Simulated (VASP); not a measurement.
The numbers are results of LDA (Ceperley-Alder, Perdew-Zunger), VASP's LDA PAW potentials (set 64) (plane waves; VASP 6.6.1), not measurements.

A VASP calculation is set up with these files.

### KPOINTS
```
k-points along high-symmetry lines
10
Line-mode
Reciprocal
  0.000000   0.000000   0.000000 ! GAMMA
 -0.000000   0.500000   0.000000 ! M

 -0.000000   0.500000   0.000000 ! M
 -0.333333   0.666667   0.000000 ! K

 -0.333333   0.666667   0.000000 ! K
  0.000000   0.000000   0.000000 ! GAMMA

  0.000000   0.000000   0.000000 ! GAMMA
  0.000000   0.000000   0.500000 ! A

  0.000000   0.000000   0.500000 ! A
 -0.000000   0.500000   0.500000 ! L

 -0.000000   0.500000   0.500000 ! L
 -0.333333   0.666667   0.500000 ! H

 -0.333333   0.666667   0.500000 ! H
  0.000000   0.000000   0.500000 ! A

 -0.000000   0.500000   0.500000 ! L
 -0.000000   0.500000   0.000000 ! M

 -0.333333   0.666667   0.500000 ! H
 -0.333333   0.666667   0.000000 ! K
```

### INCAR
```
ALGO=Normal
EDIFF=1E-7
ENCUT=520
ICHARG=11
ISMEAR=0
LASPH=.TRUE.
LCHARG=.FALSE.
LMAXMIX=4
LORBIT=11
LREAL=.FALSE.
LWAVE=.FALSE.
NELM=100
PREC=Accurate
SIGMA=0.05
SYSTEM=TiB2
```

POSCAR:
```
TiB2
1
    1.4979666555    -2.5945543809    -0.0000000000
    1.4979666555     2.5945543809    -0.0000000000
   -0.0000000000     0.0000000000     3.1632563632
Ti B
1 2
Direct
  0.0000000000   0.0000000000   1.0000000000
  0.3333330000   0.6666670000   0.5000000000
  0.6666670000   0.3333330000   0.5000000000
```

POTCAR, in this order: Ti_sv B (LDA.64 set). Program: vasp_std. Read from the step before: CHGCAR.

The run wrote:

**OSZICAR**
```
       N       E                     dE             d eps       ncg     rms          rms(c)
DAV:   1     0.124606983280E+03    0.12461E+03   -0.96803E+03  2345   0.162E+03
DAV:   2    -0.169232294550E+02   -0.14153E+03   -0.13748E+03  2410   0.391E+02
DAV:   3    -0.257046746247E+02   -0.87814E+01   -0.86201E+01  3369   0.902E+01
DAV:   4    -0.259474015273E+02   -0.24273E+00   -0.24235E+00  2788   0.138E+01
DAV:   5    -0.259551247183E+02   -0.77232E-02   -0.77227E-02  3292   0.208E+00
DAV:   6    -0.259552655608E+02   -0.14084E-03   -0.14084E-03  2847   0.225E-01
DAV:   7    -0.259552688303E+02   -0.32695E-05   -0.32687E-05  3326   0.283E-02
DAV:   8    -0.259552688887E+02   -0.58361E-07   -0.59451E-07  2247   0.303E-03
   1 F= -.25955269E+02 E0= -.25954868E+02  d E =-.800901E-03
```

OUTCAR:
```
 val. band max:       10.3291065862   @ k =   0.0000   0.0000   0.3889

 cond. band min:      10.4363898624   @ k =  -0.1481   0.5741   0.0000



 k-point     1 :       0.0000    0.0000    0.0000
  band No.  band energies     occupation
      1     -45.7231      2.00000
      2     -22.4726      2.00000
      3     -22.1270      2.00000
      4     -22.1270      2.00000
      5      -3.1101      2.00000
      6       7.6577      2.00000
      7       7.6577      2.00000
      8       8.2063      2.00000
      9       8.2382      2.00000
     10      12.4085      0.00000
     11      12.4085      0.00000
     12      14.3025      0.00000
     13      14.3025      0.00000

 k-point     2 :       0.0000    0.0556    0.0000
  band No.  band energies     occupation
      1     -45.7211      2.00000
      2     -22.4702      2.00000
      3     -22.1419      2.00000
      4     -22.1303      2.00000
      5      -3.0491      2.00000
      6       7.4899      2.00000
      7       7.6511      2.00000
      8       8.1777      2.00000
      9       8.2366      2.00000
     10      12.3898      0.00000
     11      12.5253      0.00000
     12      14.0142      0.00000
     13      14.0531      0.00000

 k-point     3 :       0.0000    0.1111    0.0000
  band No.  band energies     occupation
      1     -45.7153      2.00000
      2     -22.4631      2.00000
      3     -22.1845      2.00000
      4     -22.1400      2.00000
      5      -2.8678      2.00000
      6       7.0201      2.00000
      7       7.6274      2.00000
      8       8.0208      2.00000
      9       8.3217      2.00000
     10      12.3364      0.00000
     11      12.8420      0.00000
     12      13.4650      0.00000
     13      13.6220      0.00000

 k-point     4 :       0.0000    0.1667    0.0000
  band No.  band energies     occupation
      1     -45.7064      2.00000
      2     -22.4522      2.00000
      3     -22.2492      2.00000
      4     -22.1547      2.00000
...
```

The density is held fixed in this step, so its total energy and stress have no physical meaning.

The compound is TiB2 in the AlB2 type structure. It was relaxed first. It is a metal: the "val. band max" and "cond. band min" in OUTCAR are only the highest filled and lowest empty levels at the sampled k-points, and the space between them is no band gap.
